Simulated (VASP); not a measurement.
A run of VASP 6.6.1:

File INCAR:

```
PREC = Accurate ; ENCUT = 520
EDIFF = 1E-7 ; ISMEAR = -1
SIGMA = 0.02 ; LREAL = F
LASPH = T ; NELM = 100
ALGO = Normal ; ISIF = 2
LWAVE = F ; LCHARG = F
GGA = PE ; NBANDS = 15
```

KPOINTS

```
regular mesh
0
Gamma
  6 6 6
```

Contents of POSCAR:

```
YSb
1.0
    3.8047715497      0.0000000000      0.0000000000
    0.0000000000      3.8047715497      0.0000000000
    0.0000000000      0.0000000000      3.8047715497
Y Sb
1 1
Direct
    0.0000000000      0.0000000000      0.0000000000
    0.5000000000      0.5000000000      0.5000000000
```

Potentials or basis: VASP PAW PBE potentials, release 64 (Y_sv, Sb).

Command:

```console
$ cat potpaw_PBE.64/Y_sv/POTCAR potpaw_PBE.64/Sb/POTCAR > POTCAR
$ mpirun -np 1 vasp_std > vasp.out
```

Hardware: 1 thread of AMD EPYC 9R45 (Zen 5), with other jobs on the host.

**Question.** Estimate the wall time of this run.

**Answer.** It took 12 s on 1 thread of AMD EPYC 9R45 (Zen 5), on a shared host, peak memory 0.14 GiB. Counts: scf iterations 16, k points 20.
